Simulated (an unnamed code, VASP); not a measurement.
## GaSb: VASP beside the unnamed code

Wanted: the spread between two codes on one cell, functional and k mesh. The cell is generated by rule, not measured, and may not be a known phase. The structure shown is the end of the unnamed-code relaxation below.

Main program and level: unnamed code; plane waves, with VASP 6.6.1 beside it; PBE.

## (1) Starting point

It takes space group I-4m2 (No. 119, tetragonal). Conventional cell: a = 4.398 Å, b = 4.398 Å, c = 6.199 Å, α = 90.00°, β = 90.00°, γ = 90.00°. Ga has 4 Sb at 2.69 Å nearest. Nearest to Sb lie 4 Ga at 2.69 Å. Farther neighbours are not listed.

## (2) the unnamed code: relaxation, PBE

The unnamed code runs on its default PAW (the set named soft_2) files.

This run makes the geometry at which the two programs are then compared.

The input, input.yaml:

```yaml
crystal:
  lattice:
    - [4.398, 0.0, 0.0]
    - [0.0, 4.398, 0.0]
    - [0.0, 0.0, 6.2202021269]
  atoms:
    - { symbol: Ga, position: [0.0, 0.0, 0.0] }
    - { symbol: Sb, position: [0.5, 0.0, 0.25] }
    - { symbol: Ga, position: [0.5, 0.5, 0.5] }
    - { symbol: Sb, position: [0.0, 0.5, 0.75] }
kpoints:
  mp_grid: { grid: [6, 6, 4] }
scf:
  occupations: { method: fixed }
  max_iter: 120
hamiltonian:
  xc: pbe
output: {}
relax:
  f_tol: 0.01
  max_steps: 40
  cell: { fix: [a, b, angles] }
```

On the command line:

```sh
$ dft run input.yaml --threads 4 --pin off --max-ram 8192MiB --backend cpu --events-out ev --progress --plain --runs-dir out
```

Numbers of over 12 decimals in the logs are rounded to 6 here.

Log:

```text
Engine: dft, aarch64-unknown-linux-gnu
Pseudopotentials: kind: paw
Pseudopotential: Ga, paw, valence charge 13, recommended cutoff 420 eV (normal), Ga.paw
Pseudopotential: Sb, paw, valence charge 15, recommended cutoff 420 eV (normal), Sb.paw
Functional definition: PBE
  parameter kappa = 0.804
  parameter beta = 0.066725
  exchange = pbe_x(kappa = kappa, mu = beta*pi^2/3)
  correlation = pbe_c(beta = beta)
Crystal: 4 atoms, lattice volume = 120.314 Å³
Basis set: ecut = 420 eV, 2405 PW (Γ), exchange–correlation on 60×60×90 points (8 copies of the dense FFT grid, shifted against one another)
Bands: 34, of which v1, the nominal top of the filled ones, is band 28 counted from 1 (27 counted from 0)
Symmetry: 16 space group operations
Space group: I-4m2 (ITA 119), of the structure as read, at distance tolerance 4.9e-5 Å
k-points: 30 of 144 (time reversal used)
Non-local potential: Ga, projectors of the file, l = 0: 2, l = 1: 2, l = 2: 3, l = 3: 1
Non-local potential: Sb, projectors of the file, l = 0: 2, l = 1: 2, l = 2: 2, l = 3: 2
PAW form: soft (Blöchl's): semilocal exchange-correlation on the pseudo side does not see the compensation charge
PAW one-centre angular grid: Ga, 590 points (default); XC on 64 Gauss nodes
PAW one-centre angular grid: Sb, 590 points (default); XC on 64 Gauss nodes
Initial density: superposition of atomic densities (neutral atoms: chi_scale 0, normalization atom), corrected by the library's trained network
Initial wavefunctions: pseudopotential atomic-orbital guess
Functional: x = pbe(κ = 0.804, μ = 0.219515), c = pbe(β = 0.066725)
SCF iter   1: F=—  HF=-20535.662776 eV  |F-HF|=—  |Δ(HF+E_count)|=         —  Δρ=1.27e-3  dr2=3.49e-3  ethr=1.77e-3  ⟨swp⟩=5.0  Hψ=3494  notcnv=0  defer=111
preconditioner: auto → Resta (q_TF=auto, 2.402 Å⁻¹)  ε∞=3.2  [insulator: Δε(μ)=0.000 eV  Ē_g=13.678 eV  n_scr=28 (ndim 8)  ℏωp=20.3 eV  f_vac=0.107  ε∞_Penn≈3.2]
SCF iter   2: F=—  HF=-20535.659494 eV  |F-HF|=—  |Δ(HF+E_count)|=   3.28e-3  Δρ=7.68e-4  dr2=1.30e-3  ethr=6.23e-6  ⟨swp⟩=2.0  Hψ=1861  notcnv=0  defer=120
SCF iter   3: F=—  HF=-20535.659551 eV  |F-HF|=—  |Δ(HF+E_count)|=   5.75e-5  Δρ=4.55e-4  dr2=2.48e-4  ethr=2.32e-6  ⟨swp⟩=2.0  Hψ=1566  notcnv=0  defer=120
SCF iter   4: F=—  HF=-20535.659510 eV  |F-HF|=—  |Δ(HF+E_count)|=   4.14e-5  Δρ=1.89e-4  dr2=4.35e-5  ethr=4.43e-7  ⟨swp⟩=2.0  Hψ=1560  notcnv=0  defer=119
SCF iter   5: F=—  HF=-20535.659493 eV  |F-HF|=—  |Δ(HF+E_count)|=   1.68e-5  Δρ=6.63e-5  dr2=8.99e-6  ethr=7.77e-8  ⟨swp⟩=2.0  Hψ=1807  notcnv=0  defer=58
SCF iter   6: F=—  HF=-20535.659500 eV  |F-HF|=—  |Δ(HF+E_count)|=   6.93e-6  Δρ=2.49e-5  dr2=5.72e-7  ethr=1.61e-8  ⟨swp⟩=2.0  Hψ=1747  notcnv=0  defer=68
SCF iter   7: F=-20535.659501 eV  HF=-20535.659501 eV  |F-HF|=8.81e-8  |Δ(HF+E_count)|=   1.08e-6  Δρ=3.92e-6  dr2=2.28e-8  ethr=1.79e-10  ⟨swp⟩=3.0  Hψ=4315  notcnv=0
SCF 1 converged in 7 iterations: F = -20535.659501 eV  dr2 = 2.28e-8
  greatest PAW one-centre occupation: 0.995 electrons in one spin orbital (limit 2), on the Sb atom at site 3 (counted from 0), in its partial waves of l = 2
relax step   1: F+E_penalty+E_count = -20535.65950141 eV  Δ(F+E_penalty+E_count) = +0.000e0 eV  max|allowed force component| = 1.023e-16 eV/Å  Δτ_max = 0.0000 Å  P = -0.066 GPa  Ω = 120.314 Å³  fix = [a, b, alpha, beta, gamma]  reactions: a -0.007, b -0.007 GPa  (7 SCF iters, dr2 threshold 1.00e-7 eV, accepted)
[...]
relax step   2: F+E_penalty+E_count = -20535.65996938 eV  Δ(F+E_penalty+E_count) = -4.680e-4 eV  max|allowed force component| = 8.847e-17 eV/Å  Δτ_max = 0.0000 Å  P = +0.084 GPa  Ω = 119.911 Å³  energy of the carried Pulay correction = +8.249e-5 eV  fix = [a, b, alpha, beta, gamma]  reactions: a +0.148, b +0.148 GPa  (5 SCF iters, dr2 threshold 8.69e-8 eV, accepted)
[...]
relax step   3: F+E_penalty+E_count = -20535.65987970 eV  Δ(F+E_penalty+E_count) = +8.968e-5 eV  max|allowed force component| = 9.801e-17 eV/Å  Δτ_max = 0.0000 Å  P = +0.084 GPa  Ω = 119.911 Å³  fix = [a, b, alpha, beta, gamma]  reactions: a +0.148, b +0.148 GPa  stress off target by 4.43e-2 GPa on what of the cell is left free  SCF on the basis re-selected at this cell (its energy is not comparable with the rows above)  (6 SCF iters)
basis re-selected at this cell: Δ(F+E_penalty+E_count) = +8.968e-5 eV, ΔP = +0.000 GPa vs the last step (what re-selecting the basis moved, of the pressure what is left beyond the Pulay correction that the steps carried, after the strain that the cell walked since its last selection, with what the two solves' SCF thresholds leave and, on support functions, any second-order correction that the steps lacked; it is no m [...]
SCF converged after 6 iterations
Free energy (F): -20535.659880 eV
Harris-Foulkes:  -20535.659880 eV  (|F-HF|=0.00e0)
Internal energy: -20535.659880 eV  (E = F + TS)
E sigma→0 (E₀):  -20535.659880 eV
Fermi energy:    7.118330 eV
--- Per-component energies (eV) ---
  E_band       = -549.327496
  E_kinetic    = 644.063013
  E_local      = -7950.653774  (includes V_loc(G=0)·N_el)
  E_nonlocal   = 1573.957185
  E_hartree    = 3651.680745
  E_xc         = -413.736882
  E_vxc        = -306.666349  (∫ρ·V_xc dr)
  E_paw        = -13129.340382  (= ΣΔE_a)
  E_vpaw       = -1813.388686  (= ΣTr[D̂ρ^β])
  E_aug_tail   = -0.000245  (compensation charges beyond the density's cutoff)
  E_ewald      = -4911.629540
  E_smearing   = -0.000000  (= −TS)
  E_closure    = -0.000000  (closes the sum)
  Σ components = -20535.659880   (vs F -20535.659880, Δ=0.00e0)
--- Forces (eV/Å), atoms counted from 1 ---
  atom   1  Ga     0.00000000     0.00000000     0.00000000
  atom   2  Sb    -0.00000000    -0.00000000    -0.00000000
  atom   3  Ga     0.00000000     0.00000000     0.00000000
  atom   4  Sb    -0.00000000    -0.00000000    -0.00000000
  max |Σ_I F_I| component: 5.20e-17 eV/Å
--- Stress (GPa, compression-positive) ---
        0.148164      -0.000000       0.000000
       -0.000000       0.148164       0.000000
        0.000000       0.000000      -0.044328
  P = ⅓ Tr σ = 0.0840 GPa (0.840 kbar)
--- Relaxed structure (2 steps of the walk, 2 accepted, 1 SCFs on fresh bases) ---
  F+E_penalty+E_count = -20535.65987970 eV   max|allowed force component| = 9.801e-17 eV/Å   (the final SCF, on the basis selected at the relaxed cell)
  cell:  # Å, volume = 119.9115 Å³
    - [4.398, 0, 0]
    - [0, 4.398, 0]
    - [0, 0, 6.199410]
  atoms:
    - { symbol: Ga, position: [0, 0, 0] }
    - { symbol: Sb, position: [0.5, 0, 0.25] }
    - { symbol: Ga, position: [0.5, 0.5, 0.5] }
    - { symbol: Sb, position: [0, 0.5, 0.750000] }
```

Elapsed: 6.2 s, on 4 threads of Arm Neoverse V2, shared host; peak memory 0.43 GiB.

## (3) VASP: single point, PBE

The same cell, functional and mesh now go to VASP, with its own data sets.

Lines of VASP's logs that name or quote its potential files are left out.

The input, INCAR:

```
SYSTEM = GaSb
PREC = Accurate
ENCUT = 500
EDIFF = 1E-06
NELM = 120
ISMEAR = 0
SIGMA = 0.01
LREAL = .FALSE.
ALGO = Normal
GGA = PE
NBANDS = 24
LORBIT = 11
LWAVE = .FALSE.
LCHARG = .FALSE.
ISIF = 2
LASPH = .TRUE.
GGA_COMPAT = .FALSE.
```

The input, POSCAR:

```
GaSb
1.0
    4.3980000000      0.0000000000      0.0000000000
    0.0000000000      4.3980000000      0.0000000000
    0.0000000000      0.0000000000      6.1994100580
Ga Sb
2 2
Direct
    0.0000000000      0.0000000000      0.0000000000
    0.5000000000      0.5000000000      0.5000000000
    0.5000000000      0.0000000000      0.2500000000
    0.0000000000      0.5000000000      0.7500000000
```

The input, KPOINTS:

```
Automatic mesh
0
Gamma
6 6 4
0 0 0
```

Potentials, in the order of the species: Ga_d and Sb (PBE family, release 64).

On the command line:

```sh
$ mpirun -np 1 vasp_std
```

Log:

```text
[banner, memory and clock lines left out]
running    1 mpi-ranks, on    1 nodes
 distrk:  each k-point on    1 cores,    1 groups
 distr:  one band on    1 cores,    1 groups

 POSCAR found type information on POSCAR GaSb
 POSCAR found :  2 types and       4 ions
 LDA part: xc-table for (Slater+PW92), standard interpolation
 POSCAR, INCAR and KPOINTS ok, starting setup
 FFT: planning ... GRIDC
 FFT: planning ... GRID_SOFT
 FFT: planning ... GRID
 WAVECAR not read
 entering main loop
       N       E                     dE             d eps       ncg     rms          rms(c)
DAV:   1     0.219415982698E+03    0.21942E+03   -0.16334E+04  1456   0.180E+03
DAV:   2     0.734614382732E+01   -0.21207E+03   -0.20790E+03  1616   0.415E+02
DAV:   3    -0.142631941349E+02   -0.21609E+02   -0.21449E+02  1752   0.111E+02
DAV:   4    -0.148061174216E+02   -0.54292E+00   -0.54261E+00  1664   0.197E+01
DAV:   5    -0.148212132915E+02   -0.15096E-01   -0.15095E-01  1840   0.304E+00    0.430E+00
DAV:   6    -0.147438964767E+02    0.77317E-01   -0.15461E-01  2072   0.505E+00    0.252E+00
DAV:   7    -0.147226289886E+02    0.21267E-01   -0.88800E-02  1632   0.207E+00    0.424E-01
DAV:   8    -0.147245861160E+02   -0.19571E-02   -0.14003E-02  1648   0.136E+00    0.908E-02
DAV:   9    -0.147253770831E+02   -0.79097E-03   -0.15617E-03  1648   0.359E-01    0.374E-02
DAV:  10    -0.147255664836E+02   -0.18940E-03   -0.22929E-04  1664   0.129E-01    0.122E-02
DAV:  11    -0.147256093648E+02   -0.42881E-04   -0.74400E-05  1968   0.440E-02    0.452E-03
DAV:  12    -0.147256115937E+02   -0.22289E-05   -0.35801E-06  1504   0.118E-02    0.185E-03
DAV:  13    -0.147256117725E+02   -0.17885E-06   -0.28342E-07  1096   0.575E-03
   1 F= -.14725612E+02 E0= -.14725582E+02  d E =-.603323E-04
```

From OUTCAR (step 3):

```text
ion  position               nearest neighbor table
   1  0.000  0.000  0.000-   3 2.69   4 2.69   4 2.69   3 2.69
   2  0.500  0.500  0.500-   3 2.69   4 2.69   3 2.69   4 2.69
   3  0.500  0.000  0.250-   1 2.69   2 2.69   2 2.69   1 2.69
   4  0.000  0.500  0.750-   1 2.69   2 2.69   1 2.69   2 2.69

  LATTYP: Found a simple tetragonal cell.
 ALAT       =     4.3980000000
 C/A-ratio  =     1.4095975575

 Subroutine GETGRP returns: Found  8 space group operations
 (whereof  8 operations were pure point group operations)

The static configuration has the point symmetry D_2d.

 Found     30 irreducible k-points:

   k-points           NKPTS =     30   k-points in BZ     NKDIM =     30   number of bands    NBANDS=     24

   dimension x,y,z NGX =    32 NGY =   32 NGZ =   48
   dimension x,y,z NGXF=    64 NGYF=   64 NGZF=   96

   ENCUT  =  500.0 eV  36.75 Ry    6.06 a.u.   8.02  8.02 11.30*2*pi/ulx,y,z

   NELECT =      36.0000    total number of electrons

 k-points in reciprocal lattice and weights: Automatic mesh
   0.00000000  0.00000000  0.00000000       0.007
   0.16666667  0.00000000  0.00000000       0.028
   0.33333333  0.00000000  0.00000000       0.028
   0.50000000  0.00000000  0.00000000       0.014
   0.16666667  0.16666667  0.00000000       0.028
   0.33333333  0.16666667  0.00000000       0.056
   0.50000000  0.16666667  0.00000000       0.028
   0.33333333  0.33333333  0.00000000       0.028
   0.50000000  0.33333333  0.00000000       0.028
[...]
0.50000000  0.33333333  0.50000000       0.028
   0.50000000  0.50000000  0.50000000       0.007

 average (electrostatic) potential at core
       1 -66.0914       2 -66.0914       3 -88.0714       4 -88.0714

 E-fermi :   4.4150

 k-point     1 :       0.0000    0.0000    0.0000
  band No.  band energies     occupation
    ...
     14       1.9823      2.00000
     15       1.9823      2.00000
     16       4.1249      2.00000
     17       4.4058      1.80774
     18       4.4058      1.80774
     19       4.4212      0.38451
     20       5.3456      0.00000
     21       5.7350      0.00000
     22       7.1922      0.00000
     23       7.2009      0.00000
    ...

 k-point     2 :       0.1667    0.0000    0.0000
  band No.  band energies     occupation
    ...
     14       1.3432      2.00000
     15       2.1459      2.00000
     16       2.2588      2.00000
     17       3.7594      2.00000
     18       4.2854      2.00000
     19       5.5568      0.00000
     20       5.6615      0.00000
     21       6.9504      0.00000
     22       7.3883      0.00000
     23       7.4187      0.00000
    ...

 k-point     3 :       0.3333    0.0000    0.0000
  band No.  band energies     occupation
    ...
     14       0.4157      2.00000
     15       0.9340      2.00000
     16       2.4945      2.00000
     17       2.6048      2.00000
     18       3.8840      2.00000
     19       6.0337      0.00000
     20       6.1071      0.00000
     21       7.9645      0.00000
     22       8.0783      0.00000
     23       9.1465      0.00000
    ...

  Total        0.1510846      0.1510846      0.0285459      0.0000000      0.0000000      0.0000000
  in kB        2.0186916      2.0186916      0.3814116      0.0000000      0.0000000      0.0000000
  external PRESSURE =       1.4729316 kB  Pullay stress =       0.0000000 kB

  energy-cutoff  :      500.00
  volume of cell :      119.91
      direct lattice vectors                 reciprocal lattice vectors
     4.398000000  0.000000000  0.000000000     0.227376080  0.000000000  0.000000000
     0.000000000  4.398000000  0.000000000     0.000000000  0.227376080  0.000000000
     0.000000000  0.000000000  6.199410058     0.000000000  0.000000000  0.161305671

 POSITION                                       TOTAL-FORCE (eV/Angst)
 -----------------------------------------------------------------------------------
      0.00000      0.00000      0.00000         0.000000      0.000000      0.000000
      2.19900      2.19900      3.09971        -0.000000     -0.000000      0.000000
      2.19900      0.00000      1.54985         0.000000      0.000000     -0.000000
      0.00000      2.19900      4.64956         0.000000      0.000000     -0.000000
 -----------------------------------------------------------------------------------
    total drift:                                0.000000      0.000000     -0.000000

  FREE ENERGIE OF THE ION-ELECTRON SYSTEM (eV)
  ---------------------------------------------------
  free  energy   TOTEN  =       -14.7256117725 eV

  energy  without entropy=      -14.7255514402  energy(sigma->0) =      -14.72558161

 total charge
# of ion       s       p       d       tot
------------------------------------------
    1        0.912   0.722   9.958  11.592
    2        0.912   0.722   9.958  11.592
    3        1.135   1.312   0.025   2.471
    4        1.135   1.312   0.025   2.471
--------------------------------------------------
tot          4.093   4.069  19.965  28.127

[... 3 further parts left out ...]
```

The run ends at a pressure of 0.15 GPa.

## (4) Comparison

Known differences besides the potentials themselves: fixed occupations in the unnamed code, narrow Gaussian smearing in VASP; the data sets hold 56 valence electrons in the unnamed code (on its default PAW (the set named soft_2) files) and 36 in VASP; the cutoff is 420 eV in the unnamed code and 500 eV in VASP; the unnamed code's pressure holds a Pulay correction, VASP's none. Total energies have different zeros and are not compared.

Compared:

| quantity | unnamed code | VASP | difference |
| --- | --- | --- | --- |
| pressure (GPa) | 0.08 | 0.15 | -0.06 |

## (5) Outcome

```
difference in pressure (single point, PBE) : -0.063 GPa
```

In words: The difference in pressure is -0.063 GPa (single point, PBE), within the 1 GPa picked in this series as the mark of a large difference. The data sets hold unlike numbers of valence electrons (56 in the unnamed code and 36 in VASP), so part of the differences may come from the potentials. How closely two codes agree says nothing of how well the functional describes the real material.

[Lines on the potential files, build, host, timing and source positions are cut from VASP's logs without a mark.]

[Logs are printed without paths, hosts, clocks, repeated set-up lines and the standing remarks that a program may print on its own settings, such as how far it seeks lower states.]

[Hosts, paths, dates, database ids (printed as entryN), source tags and the programs' standing remarks are cut or masked in the printed files.]

[VASP runs that did not converge can be left out without a line of their own.]
